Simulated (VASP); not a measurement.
The system is ZnCdO2.

```
CELL_PARAMETERS angstrom
3.45500 0.00000 0.00000
0.00000 5.98424 0.00000
0.00000 0.00000 5.53500
ATOMIC_POSITIONS crystal
O 0.00000 0.33333 0.37800
O 0.50000 0.83333 0.37800
O 0.50000 0.16667 0.87800
O 0.00000 0.66667 0.87800
Zn 0.50000 0.16667 0.50000
Zn 0.00000 0.66667 0.50000
Cd 0.00000 0.33333 0.00000
Cd 0.50000 0.83333 0.00000
```

| Quantity | Value |
| --- | --- |
| Program | VASP 6.6.1 |
| Task | relaxation of cell and atoms |
| Functional | LDA |
| Potentials or basis | VASP PAW LDA potentials, release 64 (O, Zn, Cd) |
| Cutoff | 600 eV |
| k mesh | 8 × 5 × 5 |
| Occupations | gaussian, width 0.02 eV |
| Spin | no spin polarisation |

At the start: pressure -4.2 GPa; volume 14.30 Å³/atom.

Problem. Where does the relaxation end?

Solution. Over 18 steps the energy falls by 96.7 meV/atom and the volume is 13.39 Å³/atom (-6.4 %); space group P3m1 (No. 156, to 0.05 Å).

The path:
```tsv
step	energy change (eV)	largest force (eV/Å)	pressure (GPa)	volume (Å³)
1	0.0000	2.0705	-4.17	114.44
2	-0.6074	1.0451	0.52	108.38
3	-0.6485	0.8614	2.94	106.35
4	-0.7188	0.3468	-1.51	109.00
5	-0.7249	0.3478	-0.61	108.41
6	-0.7499	0.1358	-0.59	107.96
7	-0.7512	0.2250	-0.55	107.83
8	-0.7598	0.1514	0.52	106.92
9	-0.7608	0.1116	1.08	106.46
10	-0.7671	0.0673	0.76	106.67
11	-0.7721	0.1359	-0.04	107.14
12	-0.7722	0.1218	0.05	107.09
13	-0.7733	0.0352	-0.01	107.16
14	-0.7733	0.0355	-0.05	107.17
15	-0.7734	0.0160	0.00	107.13
16	-0.7734	0.0051	0.09	107.09
17	-0.7734	0.0063	0.05	107.10
18	-0.7734	0.0021	0.00	107.15
```

Final structure:
```cif
data_structure
_symmetry_space_group_name_H-M 'P 1'
_symmetry_Int_Tables_number 1
_cell_length_a 3.3278
_cell_length_b 5.7639
_cell_length_c 5.5862
_cell_angle_alpha 90.001
_cell_angle_beta 90.000
_cell_angle_gamma 90.000
_cell_volume 107.15
loop_
_atom_site_label
_atom_site_type_symbol
_atom_site_fract_x
_atom_site_fract_y
_atom_site_fract_z
_atom_site_occupancy
O1 O 0.00000 0.33333 0.39961 1
O2 O 0.50000 0.83333 0.39961 1
O3 O 0.50000 0.16667 0.84369 1
O4 O 0.00000 0.66667 0.84369 1
Zn1 Zn 0.50000 0.16666 0.50125 1
Zn2 Zn 0.00000 0.66666 0.50125 1
Cd1 Cd 0.00000 0.33334 0.01145 1
Cd2 Cd 0.50000 0.83334 0.01145 1
```

The LDA cell relaxation behind this (8 atoms in its input) took 31 min (wall time) on one MPI rank of AMD EPYC 9R45 (Zen 5). The command was `mpirun -np 1 vasp_std > vasp.out`. The host was shared with other jobs, which can slow a run.
